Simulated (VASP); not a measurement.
Computed with vdW-DF-cx, VASP's PBE PAW potentials (set 64) (plane waves; VASP 6.6.1).

A VASP calculation is set up with these files.

### POSCAR
```
PtTe2
1
    2.0676490167    -3.5812727572     0.0000000000
    2.0676490167     3.5812727572     0.0000000000
    0.0000000000     0.0000000000     5.2362885255
Te Pt
2 1
Direct
  0.3333330000   0.6666670000   0.2646296166
  0.6666670000   0.3333330000   0.7353703834
  1.0000000000   0.0000000000   0.0000000000
```

File KPOINTS:
```
kpoints
0
Gamma
 9 9 6
```

**INCAR**
```
SYSTEM = PtTe2
PREC = Accurate
ENCUT = 520
EDIFF = 1E-7
NELM = 100
ALGO = Normal
LREAL = .FALSE.
LASPH = .TRUE.
ISMEAR = 1
SIGMA = 0.1
GGA = CX
LUSE_VDW = .TRUE.
AGGAC = 0.0
LMAXMIX = 6
LWAVE = .FALSE.
LCHARG = .FALSE.
ISIF = 4
IBRION = 2
NSW = 30
EDIFFG = -0.01
```

POTCAR, in this order: Te Pt (PBE.64 set). Program: vasp_std.

The resulting files:

OSZICAR:
```
       N       E                     dE             d eps       ncg     rms          rms(c)
DAV:   1     0.113578888628E+03    0.11358E+03   -0.92920E+03  1868   0.124E+03
DAV:   2    -0.374007760976E+01   -0.11732E+03   -0.11470E+03  2378   0.214E+02
DAV:   3    -0.817723098843E+01   -0.44372E+01   -0.43728E+01  2308   0.442E+01
DAV:   4    -0.823846786923E+01   -0.61237E-01   -0.61203E-01  2416   0.560E+00
DAV:   5    -0.823941715514E+01   -0.94929E-03   -0.94928E-03  2371   0.588E-01    0.119E+01
DAV:   6    -0.800593175527E+01    0.23349E+00   -0.27401E+00  1881   0.148E+01    0.804E+00
DAV:   7    -0.787206888704E+01    0.13386E+00   -0.66123E-01  1895   0.822E+00    0.362E+00
DAV:   8    -0.785183160942E+01    0.20237E-01   -0.78888E-02  2000   0.212E+00    0.110E+00
DAV:   9    -0.784932374084E+01    0.25079E-02   -0.93363E-03  2084   0.899E-01    0.609E-01
DAV:  10    -0.784933926975E+01   -0.15529E-04   -0.16054E-03  2105   0.270E-01    0.880E-02
DAV:  11    -0.784927437379E+01    0.64896E-04   -0.39854E-04  2147   0.172E-01    0.371E-02
DAV:  12    -0.784927698852E+01   -0.26147E-05   -0.23353E-05  2133   0.388E-02    0.415E-02
DAV:  13    -0.784927788241E+01   -0.89389E-06   -0.49230E-06  2035   0.177E-02    0.937E-03
DAV:  14    -0.784927662468E+01    0.12577E-05   -0.36396E-06  2098   0.184E-02    0.230E-03
DAV:  15    -0.784927667893E+01   -0.54252E-07   -0.24426E-07  1815   0.324E-03
   1 F= -.78492767E+01 E0= -.78491352E+01  d E =-.784928E+01
       N       E                     dE             d eps       ncg     rms          rms(c)
DAV:   1    -0.787394499080E+01   -0.24668E-01   -0.11491E+00  1888   0.682E+00    0.806E-01
DAV:   2    -0.787331773315E+01    0.62726E-03   -0.33119E-02  2049   0.124E+00    0.319E-01
DAV:   3    -0.787252626804E+01    0.79147E-03   -0.12618E-03  2443   0.276E-01    0.191E-01
DAV:   4    -0.787225760621E+01    0.26866E-03   -0.81581E-04  2028   0.208E-01    0.810E-02
DAV:   5    -0.787225708677E+01    0.51944E-06   -0.11530E-04  1979   0.913E-02    0.269E-02
DAV:   6    -0.787225885218E+01   -0.17654E-05   -0.11441E-05  2176   0.273E-02    0.106E-02
DAV:   7    -0.787225919241E+01   -0.34023E-06   -0.93510E-07  2049   0.730E-03    0.123E-03
DAV:   8    -0.787225912976E+01    0.62650E-07   -0.64363E-08  1063   0.205E-03
   2 F= -.78722591E+01 E0= -.78720086E+01  d E =-.229825E-01
       N       E                     dE             d eps       ncg     rms          rms(c)
DAV:   1    -0.788879059761E+01   -0.16531E-01   -0.22443E+00  1874   0.951E+00    0.120E+00
DAV:   2    -0.788727814885E+01    0.15124E-02   -0.64911E-02  2056   0.175E+00    0.454E-01
DAV:   3    -0.788572620486E+01    0.15519E-02   -0.25528E-03  2464   0.396E-01    0.269E-01
DAV:   4    -0.788517603461E+01    0.55017E-03   -0.17184E-03  2035   0.299E-01    0.126E-01
DAV:   5    -0.788517083264E+01    0.52020E-05   -0.23873E-04  1993   0.134E-01    0.401E-02
DAV:   6    -0.788517439692E+01   -0.35643E-05   -0.23787E-05  2149   0.384E-02    0.163E-02
DAV:   7    -0.788517496318E+01   -0.56626E-06   -0.20108E-06  2119   0.107E-02    0.198E-03
DAV:   8    -0.788517491240E+01    0.50776E-07   -0.10230E-07  1224   0.254E-03
   3 F= -.78851749E+01 E0= -.78849668E+01  d E =-.358982E-01
       N       E                     dE             d eps       ncg     rms          rms(c)
DAV:   1    -0.788527692174E+01   -0.10196E-03   -0.15499E-02  1888   0.785E-01    0.101E-01
DAV:   2    -0.788526243836E+01    0.14483E-04   -0.44854E-04  2028   0.147E-01    0.375E-02
DAV:   3    -0.788525213091E+01    0.10307E-04   -0.19725E-05  2440   0.352E-02    0.223E-02
DAV:   4    -0.788524920440E+01    0.29265E-05   -0.12154E-05  2042   0.252E-02    0.116E-02
DAV:   5    -0.788524930826E+01   -0.10386E-06   -0.18934E-06  2000   0.123E-02    0.334E-03
DAV:   6    -0.788524946083E+01   -0.15257E-06   -0.17110E-07  1168   0.338E-03    0.114E-03
DAV:   7    -0.788524948576E+01   -0.24932E-07   -0.20842E-08   951   0.118E-03
   4 F= -.78852495E+01 E0= -.78850504E+01  d E =-.359728E-01
       N       E                     dE             d eps       ncg     rms          rms(c)
DAV:   1    -0.788826037972E+01   -0.30109E-02   -0.11885E-01  1909   0.247E+00    0.296E-01
DAV:   2    -0.788659971410E+01    0.16607E-02   -0.50424E-03  2063   0.560E-01    0.172E-01
DAV:   3    -0.788627556320E+01    0.32415E-03   -0.74702E-04  2161   0.244E-01    0.741E-02
DAV:   4    -0.788616723192E+01    0.10833E-03   -0.32330E-04  2140   0.132E-01    0.561E-02
DAV:   5    -0.788616410458E+01    0.31273E-05   -0.32979E-05  1993   0.449E-02    0.910E-03
DAV:   6    -0.788616444042E+01   -0.33584E-06   -0.24592E-06  2333   0.120E-02    0.569E-03
DAV:   7    -0.788616462097E+01   -0.18055E-06   -0.35863E-07  1727   0.532E-03    0.240E-03
DAV:   8    -0.788616466716E+01   -0.46198E-07   -0.28101E-08  1000   0.138E-03
   5 F= -.78861647E+01 E0= -.78859864E+01  d E =-.915181E-03
       N       E                     dE             d eps       ncg     rms          rms(c)
DAV:   1    -0.788685446724E+01   -0.68985E-03   -0.31611E-02  1909   0.127E+00    0.152E-01
DAV:   2    -0.788641557938E+01    0.43889E-03   -0.13259E-03  2063   0.287E-01    0.876E-02
DAV:   3    -0.788632988613E+01    0.85693E-04   -0.19763E-04  2154   0.125E-01    0.379E-02
DAV:   4    -0.788630145093E+01    0.28435E-04   -0.84775E-05  2161   0.678E-02    0.285E-02
DAV:   5    -0.788630065140E+01    0.79953E-06   -0.86979E-06  2014   0.230E-02    0.464E-03
DAV:   6    -0.788630075721E+01   -0.10581E-06   -0.64357E-07  2309   0.615E-03    0.291E-03
DAV:   7    -0.788630082368E+01   -0.66473E-07   -0.91726E-08  1189   0.274E-03
   6 F= -.78863008E+01 E0= -.78861356E+01  d E =-.105134E-02
```

File OUTCAR:
```
------------------------ aborting loop because EDIFF is reached ----------------------------------------
  FORCE on cell =-STRESS in cart. coord.  units (eV):
  Direction    XX          YY          ZZ          XY          YZ          ZX
  --------------------------------------------------------------------------------------
  Total       -1.3326782     -1.3326780     -1.3227877      0.0000000      0.0000000      0.0000000
  in kB      -27.5339232    -27.5339190    -27.3295804      0.0000000      0.0000000      0.0000000
  external PRESSURE =     -27.4658075 kB  Pullay stress =       0.0000000 kB
  volume of cell :       77.55
      direct lattice vectors                 reciprocal lattice vectors
     2.040797052 -3.534763914 -0.000000000     0.245002314 -0.141452163  0.000000000
     2.040797052  3.534763914  0.000000000     0.245002314  0.141452163 -0.000000000
    -0.000000000  0.000000000  5.374988707     0.000000000 -0.000000000  0.186046903
  FREE ENERGIE OF THE ION-ELECTRON SYSTEM (eV)
  ---------------------------------------------------
  free  energy   TOTEN  =        -7.8863008237 eV

  energy  without entropy=       -7.8858052658  energy(sigma->0) =       -7.88613564

 reached required accuracy - stopping structural energy minimisation
```
(Selected blocks of OUTCAR.)

**CONTCAR**
```
PtTe2
   1.00000000000000
     2.0407970515090010   -3.5347639135050422   -0.0000000000000001
     2.0407970515090010    3.5347639135050422    0.0000000000000000
    -0.0000000000000000    0.0000000000000000    5.3749887074049028
  Te              Pt
     2     1
Direct
     0.3333330000000032    0.6666669999999968    0.2540216072771247
     0.6666669999999968    0.3333330000000032    0.7459783927228754
     0.0000000000000000    0.0000000000000000    0.0000000000000000
```

The compound is PtTe2 in the 1T layered structure. This cell is one point of a volume scan, at 1.06 of the reference volume. Symmetry was kept, so distortions that lower it aren't found.
